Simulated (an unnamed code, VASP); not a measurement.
**Pb (Pb(100) film of 3 layers): VASP beside the unnamed code**

One calculation is typed for both programs; each brings its own data sets. How far apart do they land? Of the first pair: The structure shown is the start of the unnamed-code relaxation below; VASP solves that cell, so the two are compared at the walk's first step.

Calculated with the unnamed code; plane waves, with VASP 6.6.1 beside it; PBE.

## 1. The starting structure

The cell holds 3 atoms: 3 Pb. Its edges and angles: a = 3.500 Å, b = 3.500 Å, c = 33.700 Å, α = 90.0°, β = 90.0°, γ = 90.0°. It derives from Pb. Vacuum lies along c. The height across the vacuum is the one that the program set for its solve, not the one typed.

## 2. The unnamed code: relaxation, PBE

The unnamed code runs on its default PAW (the set named soft_2) files.

The two programs are compared at the cell with which this relaxation starts, whose forces are those of its first step.

Contents of input.yaml:

```yaml
crystal:
  lattice:
    - [3.50018, 0.0, 0.0]
    - [0.0, 3.50018, 0.0]
    - [0.0, 0.0, 15.95]
  atoms:
    - { symbol: Pb, position: [0.0, 0.0, 0.34482759] }
    - { symbol: Pb, position: [0.5, 0.5, 0.5] }
    - { symbol: Pb, position: [0.0, 0.0, 0.65517241] }
  periodic: [true, true, false]
kpoints:
  mp_grid: { grid: [8, 8, 1] }
hamiltonian:
  xc: pbe
scf:
  occupations: { method: gaussian, width: 0.1 }
output:
  forces: true
  stress: true
  eigenvalues: true
  write_density: true
  write_potential: true
  elf: true
  volumetric_format: npy
relax:
  adjacent_minimum: "off"
  f_tol: 0.005
  max_steps: 80
  cell: { stress_2d_tol: 0.02 }
```

Started as:

```console
dft run input.yaml --threads 4 --pin off --max-ram 16384MiB --backend cpu --events-out ev --progress --plain --runs-dir out
```

Numbers of over 12 decimals in the logs are rounded to 6 here.

Log:

```text
Warning: crystal.periodic: the lattice vector that does not repeat stood 0.000° off the slab's normal, 15.950 Å along it as the deck builds it. The run solves the slab on a vector along the normal, 33.700 Å long, with every atom where it was (on the deck's vector they left 11.00 Å outside them, and the widest stretch free of ions among them is 2.47 Å). A fractional position that the run reports is one of the run's ce [...]
crystal.periodic: the lattice vector that does not repeat stood 0.000° off the slab's normal, 15.950 Å along it as the deck builds it. The run solves the slab on a vector along the normal, 33.700 Å long, with every atom where it was (on the deck's vector they left 11.00 Å outside them, and the widest stretch free of ions among them is 2.47 Å). A fractional position that the run reports is one of the run's cell, which [...]
Engine: dft, aarch64-unknown-linux-gnu
Pseudopotentials: kind: paw
Pseudopotential: Pb, paw, valence charge 14, recommended cutoff 420 eV (normal), Pb.paw
Functional definition: PBE
  parameter kappa = 0.804
  parameter beta = 0.066725
  exchange = pbe_x(kappa = kappa, mu = beta*pi^2/3)
  correlation = pbe_c(beta = beta)
Crystal: 3 atoms, lattice volume = 412.867 Å³
Basis set: ecut = 420 eV, 8045 PW (Γ), exchange–correlation on 48×48×480 points (8 copies of the dense FFT grid, shifted against one another)
Bands: 26, of which v1, the nominal top of the filled ones, is band 21 counted from 1 (20 counted from 0)
Symmetry: 16 space group operations
Space group: P4/mmm (ITA 123), of the structure as read, at distance tolerance 7.4e-5 Å
k-points: 15 of 64
Non-local potential: Pb, projectors of the file, l = 0: 2, l = 1: 2, l = 2: 2, l = 3: 2
PAW form: soft (Blöchl's): semilocal exchange-correlation on the pseudo side does not see the compensation charge
PAW one-centre angular grid: Pb, 590 points (default); XC on 64 Gauss nodes
Initial density: superposition of atomic densities (neutral atoms: chi_scale 0, normalization atom), corrected by the library's trained network
Initial wavefunctions: pseudopotential atomic-orbital guess
Functional: x = pbe(κ = 0.804, μ = 0.219515), c = pbe(β = 0.066725)
SCF iter   1: F=—  HF=-35718.665559 eV  |F-HF|=—  |Δ(HF+E_count)|=         —  Δρ=6.36e-4  dr2=1.98e-3  ethr=1.77e-3  ⟨swp⟩=11.4  Hψ=2648  notcnv=0
preconditioner: auto → LDOS  [insulator: Δε(μ)=0.115 eV  Ē_g=15.867 eV  σ=0.100 eV  W_gap=0.58  n_scr=38 (ndim 8)  ℏωp=11.8 eV  f_vac=0.718  D(μ)=2.79/eV (n_scr^D=10)  ε∞_Penn≈1.6  β→1.0]
SCF iter   2: F=—  HF=-35718.668089 eV  |F-HF|=—  |Δ(HF+E_count)|=   2.53e-3  Δρ=2.71e-4  dr2=4.69e-4  ethr=4.71e-6  ⟨swp⟩=3.7  Hψ=1200  notcnv=0  defer=6
SCF iter   3: F=—  HF=-35718.668082 eV  |F-HF|=—  |Δ(HF+E_count)|=   6.83e-6  Δρ=1.72e-4  dr2=1.47e-4  ethr=1.12e-6  ⟨swp⟩=2.8  Hψ=733  notcnv=0  defer=6
SCF iter   4: F=—  HF=-35718.668050 eV  |F-HF|=—  |Δ(HF+E_count)|=   3.21e-5  Δρ=4.21e-5  dr2=7.57e-6  ethr=3.50e-7  ⟨swp⟩=2.6  Hψ=763  notcnv=0  defer=6
[...]
preconditioner: auto → LDOS  [metal: Δε(μ)=0.065 eV  Ē_g=15.889 eV  σ=0.100 eV  W_gap=0.33  n_scr=32 (ndim 8)  ℏωp=12.2 eV  f_vac=0.711  D(μ)=3.67/eV (n_scr^D=12)  β→1.0]
SCF iter   2: F=—  HF=-35718.684270 eV  |F-HF|=—  |Δ(HF+E_count)|=   1.59e-5  Δρ=3.79e-5  dr2=1.02e-5  ethr=1.06e-7  ⟨swp⟩=2.3  Hψ=717  notcnv=0
SCF iter   3: F=—  HF=-35718.684267 eV  |F-HF|=—  |Δ(HF+E_count)|=   3.78e-6  Δρ=1.83e-5  dr2=3.31e-6  ethr=2.43e-8  ⟨swp⟩=3.0  Hψ=818  notcnv=0
SCF iter   4: F=—  HF=-35718.684245 eV  |F-HF|=—  |Δ(HF+E_count)|=   2.12e-5  Δρ=4.39e-6  dr2=1.50e-7  ethr=7.89e-9  ⟨swp⟩=2.7  Hψ=755  notcnv=0
SCF iter   5: F=—  HF=-35718.684245 eV  |F-HF|=—  |Δ(HF+E_count)|=   4.35e-8  Δρ=1.79e-6  dr2=5.63e-8  ethr=3.57e-10  ⟨swp⟩=2.9  Hψ=789  notcnv=0
SCF iter   6: F=—  HF=-35718.684245 eV  |F-HF|=—  |Δ(HF+E_count)|=   6.21e-9  Δρ=7.33e-7  dr2=5.22e-9  ethr=1.34e-10  ⟨swp⟩=2.9  Hψ=766  notcnv=0
SCF iter   7: F=—  HF=-35718.684245 eV  |F-HF|=—  |Δ(HF+E_count)|=   2.66e-9  Δρ=2.53e-7  dr2=1.56e-9  ethr=3.65e-12  ⟨swp⟩=14.4  Hψ=3474  notcnv=0
SCF iter   8: F=-35718.684245 eV  HF=-35718.684245 eV  |F-HF|=3.78e-10  |Δ(HF+E_count)|=   2.60e-9  Δρ=7.63e-8  dr2=8.24e-11  ethr=3.65e-12  ⟨swp⟩=10.5  Hψ=2740  notcnv=0
SCF 6 converged in 8 iterations: F = -35718.684245 eV  dr2 = 8.24e-11
relax step   6: F+E_penalty+E_count = -35718.68424543 eV  Δ(F+E_penalty+E_count) = -1.162e-4 eV  max|allowed force component| = 6.698e-4 eV/Å  Δτ_max = 0.0078 Å  P = -0.008 N/m  Ω = 391.079 Å³  energy of the carried Pulay correction = +7.167e-4 eV  fix = [c, alpha, beta]  reactions: c +0.000 N/m  (8 SCF iters, dr2 threshold 1.53e-9 eV, accepted)
Initial wavefunctions: pseudopotential atomic-orbital guess (no wavefunctions were taken with the density)
iter 1 solved again at ethr=2.65e-7 eV; its pass at ethr=3.10e-3 eV (dr2=1.11e-4 eV) is discarded
SCF iter   1: F=—  HF=-35718.683624 eV  |F-HF|=—  |Δ(HF+E_count)|=         —  Δρ=3.81e-5  dr2=1.05e-6  ethr=2.65e-7  ⟨swp⟩=5.2  Hψ=4294  notcnv=0
preconditioner: auto → LDOS  [metal: Δε(μ)=0.067 eV  Ē_g=15.891 eV  σ=0.100 eV  W_gap=0.33  n_scr=32 (ndim 8)  ℏωp=12.2 eV  f_vac=0.711  D(μ)=3.67/eV (n_scr^D=12)  β→1.0]
SCF iter   2: F=—  HF=-35718.683592 eV  |F-HF|=—  |Δ(HF+E_count)|=   3.19e-5  Δρ=9.04e-6  dr2=2.42e-7  ethr=2.49e-9  ⟨swp⟩=3.3  Hψ=953  notcnv=0
SCF iter   3: F=—  HF=-35718.683592 eV  |F-HF|=—  |Δ(HF+E_count)|=   9.71e-8  Δρ=2.70e-6  dr2=2.06e-8  ethr=5.77e-10  ⟨swp⟩=2.6  Hψ=868  notcnv=0
SCF iter   4: F=—  HF=-35718.683592 eV  |F-HF|=—  |Δ(HF+E_count)|=   1.46e-9  Δρ=4.78e-7  dr2=5.17e-10  ethr=4.89e-11  ⟨swp⟩=2.8  Hψ=800  notcnv=0
SCF iter   5: F=—  HF=-35718.683592 eV  |F-HF|=—  |Δ(HF+E_count)|=   1.30e-9  Δρ=1.43e-7  dr2=1.55e-10  ethr=1.23e-12  ⟨swp⟩=3.5  Hψ=1011  notcnv=0
SCF iter   6: F=—  HF=-35718.683592 eV  |F-HF|=—  |Δ(HF+E_count)|=  3.93e-10  Δρ=2.77e-8  dr2=3.97e-12  ethr=1.00e-12  ⟨swp⟩=2.5  Hψ=692  notcnv=0
SCF iter   7: F=-35718.683592 eV  HF=-35718.683592 eV  |F-HF|=4.37e-11  |Δ(HF+E_count)|=  1.02e-10  Δρ=8.44e-9  dr2=6.90e-13  ethr=1.00e-12  ⟨swp⟩=13.1  Hψ=2820  notcnv=0
SCF 7 converged in 7 iterations: F = -35718.683592 eV  dr2 = 6.90e-13
relax step   7: F+E_penalty+E_count = -35718.68359167 eV  Δ(F+E_penalty+E_count) = +6.538e-4 eV  max|allowed force component| = 6.608e-4 eV/Å  Δτ_max = 0.0000 Å  P = -0.011 N/m  Ω = 391.079 Å³  fix = [c, alpha, beta]  reactions: c +0.000 N/m  stress off target by 1.15e-2 N/m on what of the cell is left free  SCF on the basis re-selected at this cell (its energy is not comparable with the rows above)  (7 SCF iters)
basis re-selected at this cell: Δ(F+E_penalty+E_count) = +6.538e-4 eV, ΔP = -0.004 N/m vs the last step (what re-selecting the basis moved, of the pressure what is left beyond the Pulay correction that the steps carried, after the strain that the cell walked since its last selection, with what the two solves' SCF thresholds leave and, on support functions, any second-order correction that the steps lacked; it is no m [...]
WARN: The output density's exchange-correlation potential varies sharply where the density is thin. Do not read a vacuum level from v_tot or v_xc, or from such a field of the output density. On a cell that repeats whose density bears no net charge and no dipole along the vacuum's axis use v_es (v_loc + v_h of the components); under efield.dipole_correction with no amplitude use v_es + v_field, which holds any externa [...]
SCF converged after 7 iterations
Free energy (F): -35718.683592 eV
Harris-Foulkes:  -35718.683592 eV  (|F-HF|=4.37e-11)
Internal energy: -35718.665235 eV  (E = F + TS)
E sigma→0 (E₀):  -35718.674413 eV
Entropy (-TS):   -0.018357 eV (-6.119 meV/atom)
Fermi energy:    -3.831641 eV
--- Per-component energies (eV) ---
  E_band       = -725.341681
  E_kinetic    = 865.007136
  E_local      = -84499.122625  (includes V_loc(G=0)·N_el)
  E_nonlocal   = 1048.537323
  E_hartree    = 41629.997883
  E_xc         = -660.902268
  E_vxc        = -395.488367  (∫ρ·V_xc dr)
  E_paw        = -31216.687111  (= ΣΔE_a)
  E_vpaw       = -1004.271275  (= ΣTr[D̂ρ^β])
  E_aug_tail   = 0.000148  (compensation charges beyond the density's cutoff)
  E_ewald      = 37114.504278
  E_smearing   = -0.018357  (= −TS)
  E_closure    = -0.000000  (closes the sum)
  Σ components = -35718.683592   (vs F -35718.683592, Δ=0.00e0)
--- Forces (eV/Å), atoms counted from 1 ---
  atom   1  Pb     0.00000000     0.00000000    -0.00066083
  atom   2  Pb     0.00000000     0.00000000     0.00000000
  atom   3  Pb     0.00000000     0.00000000     0.00066083
  max |Σ_I F_I| component: 1.08e-19 eV/Å
--- 2D stress c σ (N/m, compression-positive) ---
       -0.011491       0.000000       0.000000
        0.000000      -0.011491       0.000000
        0.000000       0.000000       0.000000
  P = ½ c Tr σ = -0.0115 N/m
--- Band table (eV; the first three rows and the last of 15) ---
  k-point 0: bands = [... 17 lower, -11.9898, -6.3655, -3.7682, -1.1168 (-1.1174°), -0.4557 (-0.4557°), -0.4557 (-0.4557°), -0.2414 (-0.2678°), 0.3133, ... 1 higher]
  k-point 1: bands = [... 17 lower, -11.8510, -6.1468, -3.8611, -1.9823, -1.6346 (-1.6346°), -0.4200 (-0.4233°), -0.2165 (-0.2165°), -0.0820, ... 1 higher]
  k-point 2: bands = [... 17 lower, -11.5042, -5.6274, -5.2367, -3.8348, -2.8257, -1.7141, -0.1257 (-0.1266°), 0.4693, ... 1 higher]
  k-point 14: bands = [... 17 lower, -9.9530, -6.2389, -6.2389, -4.8423, -4.8423, -3.0926, -3.0926, -2.5377, ... 1 higher]
  ° read free of the cell's end (the report's vacuum.weakly_bound_levels)
--- Relaxed structure (6 steps of the walk, 6 accepted, 1 SCFs on fresh bases) ---
  F+E_penalty+E_count = -35718.68359167 eV   max|allowed force component| = 6.608e-4 eV/Å   (the final SCF, on the basis selected at the relaxed cell)
  cell:  # Å, volume = 391.0791 Å³
    - [3.406570, 0, 0.0]
    - [0, 3.406570, 0.0]
    - [0.0, 0.0, 33.700000]
  atoms:
    - { symbol: Pb, position: [0, 0, 0.159342] }
    - { symbol: Pb, position: [0.5, 0.5, 0.236647] }
    - { symbol: Pb, position: [0, 0, 0.313952] }
```

Elapsed: 27 s, on 4 threads of Arm Neoverse V1, shared host; peak memory 0.73 GiB.

Reading the cycles: dr2 is the Hartree energy of the density residual (eV), the measure of convergence; HF is the Harris–Foulkes estimate of the energy, which meets the free energy F at convergence.

## 3. VASP: single point, PBE, start cell, pair 1

The same cell, functional, mesh and smearing now go to VASP, with its own data sets.

Lines of VASP's logs that name or quote its potential files are left out.

Contents of INCAR:

```
SYSTEM = Pb
PREC = Accurate
ENCUT = 400
EDIFF = 1E-06
NELM = 120
ISMEAR = 0
SIGMA = 0.1
LREAL = .FALSE.
ALGO = Normal
GGA = PE
NBANDS = 27
LORBIT = 11
LWAVE = .FALSE.
LCHARG = .FALSE.
ISIF = 2
LDIPOL = .TRUE.
IDIPOL = 3
DIPOL = 0.5 0.5 0.237
LVHAR = .TRUE.
LASPH = .TRUE.
GGA_COMPAT = .FALSE.
NELMDL = -8
KPAR = 2
```

Contents of POSCAR:

```
Pb
1.0
    3.5001800000      0.0000000000      0.0000000000
    0.0000000000      3.5001800000      0.0000000000
    0.0000000000      0.0000000000     33.7000000000
Pb
3
Direct
    0.0000000000      0.0000000000      0.1632047478
    0.5000000000      0.5000000000      0.2366468843
    0.0000000000      0.0000000000      0.3100890208
```

Contents of KPOINTS:

```
Automatic mesh
0
Gamma
8 8 1
0 0 0
```

The projector-augmented-wave data sets are Pb_d (PBE family, release 64).

Started as:

```console
mpirun -np 2 vasp_std
```

Log:

```text
[banner, memory and clock lines left out]
running    2 mpi-ranks, on    1 nodes
 distrk:  each k-point on    1 cores,    2 groups
 distr:  one band on    1 cores,    1 groups

 POSCAR found type information on POSCAR Pb
 POSCAR found :  1 types and       3 ions
 LDA part: xc-table for (Slater+PW92), standard interpolation
 POSCAR, INCAR and KPOINTS ok, starting setup
 FFT: planning ... GRIDC
 FFT: planning ... GRID_SOFT
 FFT: planning ... GRID
 WAVECAR not read
 entering main loop
       N       E                     dE             d eps       ncg     rms          rms(c)
DAV:   1     0.376994697466E+03    0.37699E+03   -0.16129E+04  1066   0.101E+03
DAV:   2     0.190480096858E+02   -0.35795E+03   -0.35516E+03   921   0.365E+02
DAV:   3    -0.921027966527E+01   -0.28258E+02   -0.28122E+02   969   0.138E+02
DAV:   4    -0.102184244232E+02   -0.10081E+01   -0.10069E+01   969   0.372E+01
DAV:   5    -0.102513606895E+02   -0.32936E-01   -0.32934E-01  1173   0.487E+00
DAV:   6    -0.102521760037E+02   -0.81531E-03   -0.81531E-03  1097   0.781E-01
DAV:   7    -0.102521918931E+02   -0.15889E-04   -0.15889E-04  1298   0.861E-02
DAV:   8    -0.102521921808E+02   -0.28773E-06   -0.28749E-06   852   0.113E-02    0.107E+00
DAV:   9    -0.101507172898E+02    0.10147E+00   -0.22511E-01  1031   0.675E+00    0.600E-01
DAV:  10    -0.101304554618E+02    0.20262E-01   -0.10158E-01   942   0.300E+00    0.291E-01
DAV:  11    -0.101266814032E+02    0.37741E-02   -0.58259E-03  1041   0.813E-01    0.155E-01
DAV:  12    -0.101236714413E+02    0.30100E-02   -0.51353E-03  1022   0.450E-01    0.532E-02
DAV:  13    -0.101236362241E+02    0.35217E-04   -0.34321E-04   964   0.214E-01    0.342E-02
DAV:  14    -0.101233889368E+02    0.24729E-03   -0.45933E-04  1004   0.223E-01    0.156E-02
DAV:  15    -0.101235315327E+02   -0.14260E-03   -0.60497E-05   952   0.486E-02    0.104E-02
DAV:  16    -0.101236890867E+02   -0.15755E-03   -0.69353E-05   793   0.350E-02    0.446E-03
DAV:  17    -0.101237744703E+02   -0.85384E-04   -0.41889E-06   658   0.257E-02    0.298E-03
DAV:  18    -0.101239079225E+02   -0.13345E-03   -0.11805E-05   582   0.159E-02    0.142E-03
DAV:  19    -0.101239333323E+02   -0.25410E-04   -0.13879E-06   650   0.183E-02    0.887E-04
DAV:  20    -0.101239572060E+02   -0.23874E-04   -0.99516E-07   575   0.935E-03    0.561E-04
DAV:  21    -0.101239626684E+02   -0.54623E-05   -0.28139E-07   602   0.506E-03    0.260E-04
DAV:  22    -0.101239670131E+02   -0.43447E-05   -0.14795E-07   534   0.358E-03    0.377E-04
DAV:  23    -0.101239687633E+02   -0.17502E-05   -0.10242E-07   570   0.389E-03    0.232E-04
DAV:  24    -0.101239691520E+02   -0.38870E-06   -0.28856E-08   543   0.214E-03
   1 F= -.10123969E+02 E0= -.10117155E+02  d E =-.136283E-01
```

Parts of OUTCAR (step 3):

```text
ion  position               nearest neighbor table
   1  0.000  0.000  0.163-   2 3.50   2 3.50   2 3.50   2 3.50
   2  0.500  0.500  0.237-   1 3.50   3 3.50   1 3.50   3 3.50   1 3.50   3 3.50   1 3.50   3 3.50

  LATTYP: Found a simple tetragonal cell.
 ALAT       =     3.5001800000
 C/A-ratio  =     9.6280762704

 Subroutine GETGRP returns: Found 16 space group operations
 (whereof  8 operations were pure point group operations)

The static configuration has the point symmetry C_4v.
 The point group associated with its full space group is D_4h.

 Found     15 irreducible k-points:

   k-points           NKPTS =     15   k-points in BZ     NKDIM =     15   number of bands    NBANDS=     27

   dimension x,y,z NGX =    24 NGY =   24 NGZ =  224
   dimension x,y,z NGXF=    48 NGYF=   48 NGZF=  448

   ENCUT  =  400.0 eV  29.40 Ry    5.42 a.u.   5.71  5.71 54.96*2*pi/ulx,y,z

   NELECT =      42.0000    total number of electrons

 k-points in reciprocal lattice and weights: Automatic mesh
   0.00000000  0.00000000  0.00000000       0.016
   0.12500000  0.00000000  0.00000000       0.062
   0.25000000  0.00000000  0.00000000       0.062
   0.37500000  0.00000000  0.00000000       0.062
   0.50000000  0.00000000  0.00000000       0.031
   0.12500000  0.12500000  0.00000000       0.062
   0.25000000  0.12500000  0.00000000       0.125
   0.37500000  0.12500000  0.00000000       0.125
   0.50000000  0.12500000  0.00000000       0.062
[...]
0.50000000  0.37500000  0.00000000       0.062
   0.50000000  0.50000000  0.00000000       0.016

 dipolmoment           0.000000      0.000000      0.000000 electrons x Angstroem

 average (electrostatic) potential at core
       1 -98.8720       2 -98.7150       3 -98.8720

 E-fermi :  -1.3351

 k-point     1 :       0.0000    0.0000    0.0000
  band No.  band energies     occupation
    ...
     15     -18.0565      2.00000
     16     -12.5164      2.00000
     17     -11.1233      2.00000
     18      -9.1344      2.00000
     19      -3.5777      2.00000
     20      -1.0345      0.00002
     21       1.3876      0.00000
     22       1.3876      0.00000
     23       1.4665      0.00000
     24       2.1800      0.00000
    ...

 k-point     2 :       0.1250    0.0000    0.0000
  band No.  band energies     occupation
    ...
     16     -12.3181      2.00000
     17     -10.9443      2.00000
     18      -9.0258      2.00000
     19      -3.3817      2.00000
     20      -1.3975      1.62283
     21       0.3309      0.00000
     22       0.6101      0.00000
     23       1.6114      0.00000
     24       2.0521      0.00000
     25       2.3353      0.00000
    ...

 k-point     3 :       0.2500    0.0000    0.0000
  band No.  band energies     occupation
    ...
     17     -10.4327      2.00000
     18      -8.7912      2.00000
     19      -2.9959      2.00000
     20      -2.9923      2.00000
     21      -1.4535      1.90598
     22      -0.1828      0.00000
     23       0.9363      0.00000
     24       2.2557      0.00000
     25       2.4815      0.00000
     26       3.0319      0.00000
    ...

  Total       -0.4492899     -0.4492899      0.0283360      0.0000000      0.0000000      0.0000000
  in kB       -1.7435185     -1.7435185      0.1099609      0.0000000      0.0000000      0.0000000
  external PRESSURE =      -1.1256920 kB  Pullay stress =       0.0000000 kB

  energy-cutoff  :      400.00
  volume of cell :      412.87
      direct lattice vectors                 reciprocal lattice vectors
     3.500180000  0.000000000  0.000000000     0.285699593  0.000000000  0.000000000
     0.000000000  3.500180000  0.000000000     0.000000000  0.285699593  0.000000000
     0.000000000  0.000000000 33.700000000     0.000000000  0.000000000  0.029673591

 POSITION                                       TOTAL-FORCE (eV/Angst)
 -----------------------------------------------------------------------------------
      0.00000      0.00000      5.50000         0.000000      0.000000     -0.017262
      1.75009      1.75009      7.97500        -0.000000     -0.000000     -0.000000
      0.00000      0.00000     10.45000        -0.000000      0.000000      0.017262
 -----------------------------------------------------------------------------------
    total drift:                                0.000000      0.000000      0.000019

  FREE ENERGIE OF THE ION-ELECTRON SYSTEM (eV)
  ---------------------------------------------------
  free  energy   TOTEN  =       -10.1239691520 eV

  energy  without entropy=      -10.1103408185  energy(sigma->0) =      -10.11715499

 vacuum level on the upper side and lower side of the slab         2.436         2.436

 total charge
# of ion       s       p       d       tot
------------------------------------------
    1        1.396   0.716   9.802  11.914
    2        1.418   0.741   9.808  11.967
    3        1.396   0.716   9.802  11.914
--------------------------------------------------
tot          4.210   2.172  29.411  35.794

[... 3 further parts left out ...]
```

The run ends at a pressure of -0.11 GPa, with forces up to 0.017 eV/Å.

## 4. Differences

Known differences besides the potentials themselves: the unnamed code cuts the interaction across the vacuum, VASP repeats the sheet with a dipole correction (LDIPOL); the cutoff is 420 eV in the unnamed code and 400 eV in VASP. Total energies have different zeros and are not compared.

Where the cell holds vacuum, a pressure given here is an average over it and none of the material.

## 5. The unnamed code: relaxation, PBE

This run makes the geometry at which the two programs are then compared.

The structure compared here is the end of the unnamed-code relaxation.

This is the run of step 2 again, met here at its other cell.

(Part 1 of 2 ends here.)

[Lines on the potential files, build, host, timing and source positions are cut from VASP's logs without a mark.]

[Logs are printed without paths, hosts, clocks, repeated set-up lines and the standing remarks that a program may print on its own settings, such as how far it seeks lower states.]

[Hosts, paths, dates, database ids (printed as entryN), source tags and the programs' standing remarks are cut or masked in the printed files.]

[VASP runs that did not converge can be left out without a line of their own.]
